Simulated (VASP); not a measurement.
# Sn2SeS (Cmcm) in VASP: settings compared

The runs below take Sn2SeS through single point, with PBEsol, r2SCAN+rVV10.

Everything below comes from runs of VASP 6.6.1. Logs are shortened: lines on timing, memory, paths and dates and some standing lists are left out, and cuts for length are marked.

### Step 1. The cell of the first run

Symmetry: Cmcm, No. 63, orthorhombic system. Conventional cell: a = 6.814 Å, b = 8.774 Å, c = 7.012 Å, α = 90.00°, β = 90.00°, γ = 90.00°. Sn (site symmetry m) has 2 S at 2.57 to 3.00 Å and 2 Se at 2.83 Å and 2 Sn at 3.30 to 3.52 Å within 3.6 Å. Within 3.7 Å of Se (site symmetry 2/m) lie 4 Sn at 2.83 Å and 2 Se at 3.51 Å and 2 S at 3.67 Å. Within 3.4 Å of S (site symmetry m2m) lie 4 Sn at 2.57 to 3.00 Å.

### Step 2. Single point, PBEsol

File INCAR:

```
PREC = Accurate
ENCUT = 500
EDIFF = 1E-6
ISMEAR = -1
SIGMA = 0.03
LREAL = F
LASPH = T
NELM = 120
ALGO = Normal
ISIF = 2
LWAVE = F
LCHARG = F
GGA = PS
NBANDS = 50
GGA_COMPAT = F
```

File KPOINTS:

```
regular mesh
0
Gamma
  4 4 4
```

File POSCAR:

```
Sn2SeS
1.0
    3.4070886965     -4.3867520696      0.0000000000
    3.4070886965      4.3867520696      0.0000000000
    0.0000000000      0.0000000000      7.0120657493
Sn Se S
4 2 2
Direct
    0.9118316571      0.6045571641      0.2500000000
    0.0881683429      0.3954428359      0.7500000000
    0.3954428359      0.0881683429      0.2500000000
    0.6045571641      0.9118316571      0.7500000000
    0.5000000000      0.5000000000      0.5000000000
    0.5000000000      0.5000000000      0.0000000000
    0.1321152782      0.8678847218      0.7500000000
    0.8678847218      0.1321152782      0.2500000000
```

Potentials or basis: VASP PAW PBE potentials, release 64 (Sn_d, Se, S).

Launch:

```
$ cat potpaw_PBE.64/Sn_d/POTCAR potpaw_PBE.64/Se/POTCAR potpaw_PBE.64/S/POTCAR > POTCAR
$ mpirun -np 1 vasp_std > vasp.out
```

OUTCAR:

```text
PREC = Accurate
   ENCUT = 500
   EDIFF = 1E-6
   ISMEAR = -1
   LREAL = F
   LASPH = T
   NELM = 120
   ISIF = 2
   GGA = PS

 ion  position               nearest neighbor table
   1  0.912  0.605  0.250-   8 2.57   6 2.83   5 2.83   8 3.00   3 3.30   3 3.52
   2  0.088  0.395  0.750-   7 2.57   6 2.83   5 2.83   7 3.00   4 3.30   4 3.52
   3  0.395  0.088  0.250-   8 2.57   6 2.83   5 2.83   8 3.00   1 3.30   1 3.52
   4  0.605  0.912  0.750-   7 2.57   6 2.83   5 2.83   7 3.00   2 3.30   2 3.52
   5  0.500  0.500  0.500-   1 2.83   2 2.83   3 2.83   4 2.83
   6  0.500  0.500  0.000-   1 2.83   2 2.83   3 2.83   4 2.83
   7  0.132  0.868  0.750-   2 2.57   4 2.57   2 3.00   4 3.00
   8  0.868  0.132  0.250-   1 2.57   3 2.57   3 3.00   1 3.00

  LATTYP: Found a base centered orthorhombic cell.
 ALAT       =     6.8141773930
 B/A-ratio  =     1.2875367976
 C/A-ratio  =     1.0290406816

  Lattice vectors:

 A1 = (   3.4070886965,  -4.3867520696,   0.0000000000)
 A2 = (   3.4070886965,   4.3867520696,   0.0000000000)
 A3 = (   0.0000000000,   0.0000000000,   7.0120657493)

Analysis of symmetry for initial positions (statically):
=====================================================================
 Subroutine PRICEL returns:
 Original cell was already a primitive cell.

 Routine SETGRP: Setting up the symmetry group for a
 base centered orthorhombic supercell.

 Subroutine GETGRP returns: Found  8 space group operations
 (whereof  4 operations were pure point group operations)
 out of a pool of  8 trial point group operations.

The static configuration has the point symmetry C_2h.
 The point group associated with its full space group is D_2h.

Analysis of symmetry for dynamics (positions and initial velocities):
=====================================================================
 Subroutine PRICEL returns:
 Original cell was already a primitive cell.

 Routine SETGRP: Setting up the symmetry group for a
 base centered orthorhombic supercell.

 Subroutine GETGRP returns: Found  8 space group operations
 (whereof  4 operations were pure point group operations)
 out of a pool of  8 trial point group operations.

The dynamic configuration has the point symmetry C_2h.
 The point group associated with its full space group is D_2h.

 Subroutine INISYM returns: Found  8 space group operations
 (whereof  4 operations are pure point group operations),
 and found     1 'primitive' translations

----------------------------------------------------------------------------------------

                                     Primitive cell

  volume of cell :     209.6054

  direct lattice vectors                    reciprocal lattice vectors
     3.407088696 -4.386752070  0.000000000     0.146752857 -0.113979544  0.000000000
     3.407088696  4.386752070  0.000000000     0.146752857  0.113979544  0.000000000
     0.000000000  0.000000000  7.012065749     0.000000000  0.000000000  0.142611327

  length of vectors
     5.554443906  5.554443906  7.012065749     0.185816408  0.185816408  0.142611327

  position of ions in fractional coordinates (direct lattice)
     0.911831657  0.604557164  0.250000000
     0.088168343  0.395442836  0.750000000
     0.395442836  0.088168343  0.250000000
     0.604557164  0.911831657  0.750000000
     0.500000000  0.500000000  0.500000000
     0.500000000  0.500000000  0.000000000
     0.132115278  0.867884722  0.750000000
     0.867884722  0.132115278  0.250000000

  ion indices of the primitive-cell ions
   primitive index   ion index
                 1           1
                 2           2
                 3           3
                 4           4
                 5           5
                 6           6
                 7           7
                 8           8

----------------------------------------------------------------------------------------

 KPOINTS: regular mesh

Automatic generation of k-mesh.
 Grid dimensions read from file:
 generate k-points for:    4    4    4

 Generating k-lattice:

  Cartesian coordinates                     Fractional coordinates (reciprocal lattice)
     0.036688214 -0.028494886  0.000000000     0.250000000  0.000000000  0.000000000
     0.036688214  0.028494886  0.000000000     0.000000000  0.250000000  0.000000000
     0.000000000  0.000000000  0.035652832     0.000000000  0.000000000  0.250000000

  Length of vectors
     0.046454102  0.046454102  0.035652832

  Shift w.r.t. Gamma in fractional coordinates (k-lattice)
     0.000000000  0.000000000  0.000000000

 Subroutine IBZKPT returns following result:
 ===========================================

 Found     21 irreducible k-points:

 Following reciprocal coordinates:
            Coordinates               Weight
  0.000000  0.000000  0.000000      1.000000
  0.250000 -0.000000  0.000000      4.000000
  0.500000 -0.000000  0.000000      2.000000
  0.250000  0.250000  0.000000      2.000000
  0.500000  0.250000  0.000000      4.000000
 -0.250000  0.250000  0.000000      2.000000
[... 13 lines left out ...]
 -0.250000  0.250000  0.500000      2.000000
  0.500000  0.500000  0.500000      1.000000
   k-points           NKPTS =     21   k-points in BZ     NKDIM =     21   number of bands    NBANDS=     50
   number of dos      NEDOS =    301   number of ions     NIONS =      8
   total plane-waves  NPLWV =  95256
   dimension x,y,z NGX =    42 NGY =   42 NGZ =   54
   dimension x,y,z NGXF=    84 NGYF=   84 NGZF=  108
   ions per type =               4   2   2
   NGX,Y,Z   is equivalent  to a cutoff of  12.57, 12.57, 12.80 a.u.
   NGXF,Y,Z  is equivalent  to a cutoff of  25.14, 25.14, 25.61 a.u.
 SYSTEM =  unknown system
   PREC   = accura    normal or accurate (medium, high low for compatibility)
   ISTART =      0    job   : 0-new  1-cont  2-samecut
   ICHARG =      2    charge: 1-file 2-atom 10-const
   ISPIN  =      1    spin polarized calculation?
   LNONCOLLINEAR =      F non collinear calculations
   LSORBIT =      F    spin-orbit coupling
   LASPH  =      T    aspherical Exc in radial PAW
   ENCUT  =  500.0 eV  36.75 Ry    6.06 a.u.  10.13 10.13 12.78*2*pi/ulx,y,z
   NELM   =    120;   NELMIN=  2; NELMDL= -5     # of ELM steps
   EDIFF  = 0.1E-05   stopping-criterion for ELM
   LREAL  =      F    real-space projection
   EDIFFG = 0.1E-04   stopping-criterion for IOM
   NSW    =      0    number of steps for IOM
   IBRION =     -1    ionic relax: 0-MD 1-quasi-New 2-CG
   NFREE  =      0    steps in history (QN), initial steepest desc. (CG)
   ISIF   =      2    stress and relaxation
   ISYM   =      2    0-nonsym 1-usesym 2-fastsym
   POTIM  = 0.5000    time-step for ionic-motion
   TEBEG  =    0.0;   TEEND  =   0.0 temperature during run
   PSTRESS=    0.0 pullay stress
   NELECT =      80.0000    total number of electrons
   NUPDOWN=      -1.0000    fix difference up-down
   EMIN   =  10.00;   EMAX   =-10.00  energy-range for DOS
   EFERMI =   0.00;   METHOD = LEGACY
   ISMEAR =    -1;   SIGMA  =   0.03  broadening in eV -4-tet -1-fermi 0-gaus
   EFERMI_NEDOS =   21; number of points for ismear=-14 and -15
   IALGO  =     38    algorithm
   IMIX   =      4    mixing-type and parameters
     AMIX     =   0.40;   BMIX     =  1.00
     AMIX_MAG =   1.60;   BMIX_MAG =  1.00
  volume/ion in A,a.u.               =      26.20       176.81
  Fermi-wavevector in a.u.,A,eV,Ry     =   1.187510  2.244069 19.186668  1.410180
  Thomas-Fermi vector in A             =   2.323660
   LORBIT       =      0    0 simple, 1 ext, 2 COOP (PROOUT), +10 PAW based schemes
   GGA     = PS    functional components
   LHFCALC =     F    Hartree Fock is set to
   AEXX    =    0.0000 exact exchange contribution
   IVDW    =     0    specifies the selected vdW correction
   LEPSILON=     F    determine dielectric tensor
   LRPA    =     F    only Hartree local field effects (RPA)
 non-spin polarized calculation
  energy-cutoff  :      500.00
  volume of cell :      209.61
 maximum number of plane-waves:      5340
 NGX is ok and might be reduce to    42
   NGX = 21   NGY = 21   NGZ = 25

 number of electron      79.9999988 magnetization

 Free energy of the ion-electron system (eV)
  ---------------------------------------------------
  ext. energy  EPLUGINS =         0.00000000
  ---------------------------------------------------
  free energy    TOTEN  =       -35.39676354 eV

  energy without entropy =      -35.39512916  energy(sigma->0) =      -35.39594635

 E-fermi :   5.6652     XC(G=0):  -9.7894

 val. band max:        5.6602143202   @ k =   0.5000  -0.0000   0.0000
 cond. band min:       5.8695563767   @ k =   0.5000  -0.0000   0.0000
 fundamental gap:      0.2093420565
 Fermi energy:         5.6651503431

 k-point     1 :       0.0000    0.0000    0.0000
  band No.  band energies     occupation
      1     -16.0758      2.00000
      2     -16.0628      2.00000
      3     -16.0619      2.00000
      4     -16.0522      2.00000
      5     -16.0317      2.00000
      6     -16.0301      2.00000
[... 42 lines left out ...]
     49      10.6606      0.00000
     50      10.9264      0.00000

 k-point     2 :       0.2500   -0.0000    0.0000
  band No.  band energies     occupation
      1     -16.0613      2.00000
      2     -16.0589      2.00000
      3     -16.0479      2.00000
      4     -16.0458      2.00000
      5     -16.0349      2.00000
      6     -16.0273      2.00000
[... 42 lines left out ...]
     49      10.2871      0.00000
     50      10.5627      0.00000

 k-point     3 :       0.5000   -0.0000    0.0000
  band No.  band energies     occupation
      1     -16.0516      2.00000
      2     -16.0424      2.00000
      3     -16.0381      2.00000
      4     -16.0369      2.00000
      5     -16.0344      2.00000
      6     -16.0341      2.00000
[... 42 lines left out ...]
     49       9.7770      0.00000
     50      10.4095      0.00000

 k-point     4 :       0.2500    0.2500    0.0000
  band No.  band energies     occupation
      1     -16.0517      2.00000
      2     -16.0422      2.00000
      3     -16.0394      2.00000
      4     -16.0357      2.00000
      5     -16.0356      2.00000
      6     -16.0331      2.00000
[... 840 lines left out ...]
 k-point    20 :      -0.2500    0.2500    0.5000
  band No.  band energies     occupation
      1     -16.0706      2.00000
      2     -16.0706      2.00000
      3     -16.0574      2.00000
      4     -16.0574      2.00000
      5     -16.0321      2.00000
      6     -16.0321      2.00000
[... 42 lines left out ...]
     49       9.9060      0.00000
     50       9.9060      0.00000

 k-point    21 :       0.5000    0.5000    0.5000
  band No.  band energies     occupation
      1     -16.0714      2.00000
      2     -16.0714      2.00000
      3     -16.0570      2.00000
      4     -16.0570      2.00000
      5     -16.0303      2.00000
      6     -16.0303      2.00000
[... 42 lines left out ...]
     49       9.2031      0.00000
     50       9.2031      0.00000

------------------------ aborting loop because EDIFF is reached ----------------------------------------

  FORCE on cell =-STRESS in cart. coord.  units (eV):
  Direction    XX          YY          ZZ          XY          YZ          ZX
  --------------------------------------------------------------------------------------
  -------------------------------------------------------------------------------------
  Total       -0.0212602      0.0012389      0.0004245      0.0000000      0.0000000      0.0000000
  in kB       -0.1625086      0.0094696      0.0032451      0.0000000      0.0000000      0.0000000
  external PRESSURE =      -0.0499313 kB  Pullay stress =       0.0000000 kB

 VOLUME and BASIS-vectors are now :
 -----------------------------------------------------------------------------
  energy-cutoff  :      500.00
  volume of cell :      209.61
      direct lattice vectors                 reciprocal lattice vectors
     3.407088696 -4.386752070  0.000000000     0.146752857 -0.113979544  0.000000000
     3.407088696  4.386752070  0.000000000     0.146752857  0.113979544  0.000000000
     0.000000000  0.000000000  7.012065749     0.000000000  0.000000000  0.142611327

 POSITION                                       TOTAL-FORCE (eV/Angst)
 -----------------------------------------------------------------------------------
      5.16647     -1.34794      1.75302         0.007004     -0.007733     -0.000000
      1.64771      1.34794      5.25905        -0.007004      0.007733     -0.000000
      1.64771     -1.34794      1.75302        -0.007004     -0.007733      0.000000
      5.16647      1.34794      5.25905         0.007004      0.007733     -0.000000
      3.40709      0.00000      3.50603         0.000000     -0.000000     -0.000000
      3.40709      0.00000      0.00000         0.000000      0.000000     -0.000000
      3.40709      3.22764      5.25905         0.000000     -0.004020      0.000000
      3.40709     -3.22764      1.75302         0.000000      0.004020      0.000000
 -----------------------------------------------------------------------------------
    total drift:                                0.000000     -0.000000      0.000000

  FREE ENERGIE OF THE ION-ELECTRON SYSTEM (eV)
  ---------------------------------------------------
  free  energy   TOTEN  =       -35.3967635406 eV

  energy  without entropy=      -35.3951291559  energy(sigma->0) =      -35.39594635
```

It took 4 min on 1 thread of Oxide Virtual Turin-like, shared host; peak memory 0.36 GiB.

Results:

```
Free energy            : -35.3968 eV
Pressure               : 0.0 GPa
Largest force          : 0.010 eV/Å
Band gap on the k mesh : zero (bands 40 and 41 overlap by 0.75 eV)
```

Forces in eV/Å, atoms in the order of the input:
```
Sn   0.007 -0.008  0.000
Sn  -0.007  0.008  0.000
Sn  -0.007 -0.008  0.000
Sn   0.007  0.008  0.000
Se   0.000  0.000  0.000
Se   0.000  0.000  0.000
S    0.000 -0.004  0.000
S    0.000  0.004  0.000
```

Levels at points of the mesh, in eV from the Fermi level:
```
           k point  band 38  band 39  band 40  band 41  band 42  band 43
(0.00, 0.00, 0.00)    -1.56    -0.74    -0.74    -0.29    -0.07     1.74
(0.50, 0.00, 0.00)    -0.81    -0.77    -0.64     0.00     0.20     1.08
(0.50, 0.50, 0.00)    -1.15    -0.40     0.46     0.95     1.25     1.69
(0.00, 0.00, 0.50)    -1.63    -1.61    -1.61     1.34     1.34     2.32
(0.50, 0.00, 0.50)    -1.47    -0.94    -0.94     0.71     0.71     1.90
(0.50, 0.50, 0.50)    -1.23    -0.53    -0.53     1.08     1.08     1.37
```

Caveat: semilocal functionals underestimate gaps, and a narrow one can read as zero; the PAW data sets were made with another functional, which shifts forces and pressure a little; spin-orbit coupling is left out, which moves the levels of the heavy elements.

### Step 3. Single point, r2SCAN+rVV10

This run uses another cell than the first one, of 27.60 Å³/atom.

File POSCAR:

```
Sn2SeS
1.0
    3.4364458978     -4.4989627807      0.0000000000
    3.4364458978      4.4989627807      0.0000000000
    0.0000000000      0.0000000000      7.1397616695
Sn Se S
4 2 2
Direct
    0.9004864583      0.6031774388      0.2500000000
    0.0995135417      0.3968225612      0.7500000000
    0.3968225612      0.0995135417      0.2500000000
    0.6031774388      0.9004864583      0.7500000000
    0.5000000000      0.5000000000      0.5000000000
    0.5000000000      0.5000000000      0.0000000000
    0.1424497898      0.8575502102      0.7500000000
    0.8575502102      0.1424497898      0.2500000000
```

File INCAR.step1:

```
SYSTEM = Sn2SeS
PREC     = Accurate       ! precision mode
ENCUT    = 550            ! plane-wave cutoff, eV
ISMEAR   = -1             ! smearing method
SIGMA    = 0.03           ! smearing width, eV
LREAL    = .False.        ! projectors in reciprocal space
LASPH    = .True.         ! aspherical terms in the spheres
NELM     = 120            ! most SCF steps
NBANDS   = 50             ! bands
GGA      = PE             ! functional
ALGO     = Normal         ! electronic algorithm
EDIFF    = 1E-5           ! SCF threshold, eV
LWAVE    = .True.         ! write WAVECAR
LCHARG   = .False.        ! write CHGCAR
GGA_COMPAT= .False.
```

File INCAR.step2:

```
SYSTEM = Sn2SeS
PREC     = Accurate       ! precision mode
ENCUT    = 550            ! plane-wave cutoff, eV
EDIFF    = 1E-6           ! SCF threshold, eV
ISMEAR   = -1             ! smearing method
SIGMA    = 0.03           ! smearing width, eV
LREAL    = .False.        ! projectors in reciprocal space
LASPH    = .True.         ! aspherical terms in the spheres
NELM     = 120            ! most SCF steps
ALGO     = Normal         ! electronic algorithm
ISIF     = 2              ! what is computed and relaxed
LWAVE    = .False.        ! write WAVECAR
LCHARG   = .False.        ! write CHGCAR
METAGGA  = R2SCAN         ! meta-GGA
LMIXTAU  = .True.       
LUSE_VDW = .True.       
IVDW_NL  = 2            
BPARAM   = 11.95        
CPARAM   = 0.0093       
NBANDS   = 50             ! bands
ISTART   = 1            
GGA_COMPAT= .False.
```

File KPOINTS:

```
regular mesh
0
Gamma
  4 4 4
  0 0 0
```

Potentials or basis: VASP PAW PBE potentials, release 64 (Sn_d, Se, S).

Launch:

```
$ cat potpaw_PBE.64/Sn_d/POTCAR potpaw_PBE.64/Se/POTCAR potpaw_PBE.64/S/POTCAR > POTCAR
$ cp INCAR.step1 INCAR
$ mpirun -np 1 vasp_std > vasp.out
$ cp INCAR.step2 INCAR
$ mpirun -np 1 vasp_std > vasp.out
```

Wall time 30 min (1 thread of Oxide Virtual Turin-like, shared host); peak memory 0.91 GiB.

It converged, with:

```yaml
Free_energy: -143.4943 eV
Pressure: 0.1 GPa
Largest_force: 0.024 eV/Å
Band_gap_on_the_k_mesh: zero (bands 40 and 41 overlap by 0.47 eV)
```

Forces in eV/Å, atoms in the order of the input:
```
Sn   0.022 -0.010  0.000
Sn  -0.022  0.010  0.000
Sn  -0.022 -0.010  0.000
Sn   0.022  0.010  0.000
Se   0.000  0.000  0.000
Se   0.000  0.000  0.000
S    0.000  0.002  0.000
S    0.000 -0.002  0.000
```

Levels at points of the mesh, in eV from the Fermi level:
```
           k point  band 36  band 37  band 38  band 39  band 40  band 41  band 42  band 43  band 44  band 45
(0.00, 0.00, 0.00)    -3.29    -2.74    -1.89    -1.13    -0.84    -0.17    -0.05     1.83     2.58     3.67
(0.50, 0.00, 0.00)    -1.89    -1.62    -1.19    -1.18    -1.05     0.09     0.30     1.24     2.26     2.27
(0.50, 0.50, 0.00)    -1.82    -1.72    -1.55    -0.81     0.30     1.01     1.38     1.47     2.54     2.56
(0.00, 0.00, 0.50)    -2.38    -1.94    -1.94    -1.82    -1.82     1.38     1.38     2.31     2.31     2.51
(0.50, 0.00, 0.50)    -2.67    -1.81    -1.81    -1.31    -1.31     0.66     0.66     2.07     2.07     2.25
(0.50, 0.50, 0.50)    -2.17    -1.62    -1.62    -0.86    -0.86     1.17     1.17     1.47     1.47     2.22
```

Caveat: semilocal functionals underestimate gaps, and a narrow one can read as zero; the PAW data sets were made with another functional, which shifts forces and pressure a little; spin-orbit coupling is left out, which moves the levels of the heavy elements.

The gap in the log of VASP goes by the Fermi energy; the results here count the filled bands.